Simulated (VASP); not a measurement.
Calculation: PBEsol GGA, VASP's PBE PAW potentials (set 64) (plane waves; VASP).

The input files of a VASP run:

INCAR:
```
SYSTEM = Mg2Si
PREC = Accurate
ENCUT = 400
EDIFF = 1E-6
NELM = 100
ALGO = Normal
LREAL = .FALSE.
LASPH = .TRUE.
ISMEAR = 0
SIGMA = 0.05
GGA = PS
LWAVE = .FALSE.
LCHARG = .FALSE.
IBRION = 2
ISIF = 3
NSW = 60
EDIFFG = -0.02
```

**KPOINTS**
```
Automatic mesh
0
Gamma
6 6 6
0 0 0
```

### POSCAR
```
Mg2Si
1
    0.0000000000     3.1615075824     3.1615075824
    3.1615075824     0.0000000000     3.1615075824
    3.1615075824     3.1615075824     0.0000000000
Si Mg
1 2
Direct
  1.0000000000   1.0000000000   1.0000000000
  0.2500000000   0.2500000000   0.2500000000
  0.7500000000   0.7500000000   0.7500000000
```

POTCAR, in this order: Si Mg (PBE.64 set). Program: vasp_std.

Output

**OSZICAR**
```
       N       E                     dE             d eps       ncg     rms          rms(c)
DAV:   1     0.292537276819E+01    0.29254E+01   -0.22998E+03   256   0.572E+02
DAV:   2    -0.997167207464E+01   -0.12897E+02   -0.12596E+02   360   0.616E+01
DAV:   3    -0.102064635985E+02   -0.23479E+00   -0.23479E+00   328   0.949E+00
DAV:   4    -0.102074733458E+02   -0.10097E-02   -0.10097E-02   400   0.697E-01
DAV:   5    -0.102074741279E+02   -0.78218E-06   -0.78220E-06   360   0.202E-02    0.352E+00
DAV:   6    -0.972876124651E+01    0.47871E+00   -0.11504E+00   280   0.444E+00    0.197E+00
DAV:   7    -0.965321566107E+01    0.75546E-01   -0.38455E-01   352   0.272E+00    0.890E-01
DAV:   8    -0.965005802655E+01    0.31576E-02   -0.10125E-02   272   0.710E-01    0.203E-01
DAV:   9    -0.964999258089E+01    0.65446E-04   -0.34509E-04   336   0.112E-01    0.134E-01
DAV:  10    -0.965001270065E+01   -0.20120E-04   -0.84661E-05   304   0.509E-02    0.712E-02
DAV:  11    -0.965001014784E+01    0.25528E-05   -0.47381E-06   336   0.125E-02    0.209E-02
DAV:  12    -0.965000973318E+01    0.41466E-06   -0.99585E-07   224   0.527E-03
   1 F= -.96500097E+01 E0= -.96498705E+01  d E =-.965001E+01
```

### OUTCAR
```
------------------------ aborting loop because EDIFF is reached ----------------------------------------
  FORCE on cell =-STRESS in cart. coord.  units (eV):
  Direction    XX          YY          ZZ          XY          YZ          ZX
  --------------------------------------------------------------------------------------
  Total        0.0122917      0.0122917      0.0122917     -0.0000000      0.0000000     -0.0000000
  in kB        0.3116087      0.3116087      0.3116087     -0.0000000      0.0000000     -0.0000000
  external PRESSURE =       0.3116087 kB  Pullay stress =       0.0000000 kB
  volume of cell :       63.20
      direct lattice vectors                 reciprocal lattice vectors
     0.000000000  3.161507582  3.161507582    -0.158152396  0.158152396  0.158152396
     3.161507582  0.000000000  3.161507582     0.158152396 -0.158152396  0.158152396
     3.161507582  3.161507582  0.000000000     0.158152396  0.158152396 -0.158152396
  FREE ENERGIE OF THE ION-ELECTRON SYSTEM (eV)
  ---------------------------------------------------
  free  energy   TOTEN  =        -9.6500097332 eV

  energy  without entropy=       -9.6497313664  energy(sigma->0) =       -9.64987055

 reached required accuracy - stopping structural energy minimisation
```
(Selected blocks of OUTCAR.)

The structure comes from a measured Mg2Si entry (Fm-3m) of the Crystallography Open Database, whose conditions weren't checked. It was relaxed first. The start is the result of an earlier pass.
